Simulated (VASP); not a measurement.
OSZICAR of a VASP run on TiAl (L1_0):

File OSZICAR:
```
       N       E                     dE             d eps       ncg     rms          rms(c)
DAV:   1     0.792091250802E+02    0.79209E+02   -0.65252E+03  5402   0.117E+03
DAV:   2    -0.901823679229E+01   -0.88227E+02   -0.85687E+02  5504   0.306E+02
DAV:   3    -0.139594885092E+02   -0.49413E+01   -0.47159E+01  8199   0.726E+01
DAV:   4    -0.141212308726E+02   -0.16174E+00   -0.16050E+00  6810   0.113E+01
DAV:   5    -0.141272459073E+02   -0.60150E-02   -0.60118E-02  7827   0.202E+00    0.100E+01
DAV:   6    -0.126646440464E+02    0.14626E+01   -0.12120E+01  6615   0.385E+01    0.330E+00
DAV:   7    -0.125430877278E+02    0.12156E+00   -0.10421E+00  6259   0.112E+01    0.195E+00
DAV:   8    -0.125323417407E+02    0.10746E-01   -0.13210E-01  6049   0.401E+00    0.468E-01
DAV:   9    -0.125310967015E+02    0.12450E-02   -0.23985E-02  6503   0.205E+00    0.225E-01
DAV:  10    -0.125311315676E+02   -0.34866E-04   -0.15048E-03  6655   0.444E-01    0.527E-02
DAV:  11    -0.125311176793E+02    0.13888E-04   -0.32703E-04  7097   0.199E-01    0.419E-02
DAV:  12    -0.125311182963E+02   -0.61705E-06   -0.22943E-05  6248   0.505E-02    0.890E-03
DAV:  13    -0.125311181892E+02    0.10710E-06   -0.13084E-06  5088   0.147E-02
   1 F= -.12531118E+02 E0= -.12530105E+02  d E =-.202621E-02
```

### Question
Which electronic solver shows in the log?

### Answer
It is blocked Davidson (ALGO = Normal, or the opening steps of other solvers). The INCAR had ALGO = Normal.

### Question
Can the final energy be trusted as converged?

### Answer
The calculation finished and met its thresholds. It stopped with EDIFF = 1E-6, NELM = 100 (PBE GGA, plane waves, VASP's PBE PAW potentials (set 64)). The cell is charged, with a uniform compensating background.

The compound is TiAl in the L1_0 structure. The cell was not relaxed at this level, atoms are displaced from their ideal sites. The run is one of a series of settings (ISMEAR = 0, NELECT = 14.98, SIGMA = 0.05 against the base run), some of them coarse on purpose. The electron count is fractional (14.98) and the run is not spin-polarised, so some bands must be partly filled.
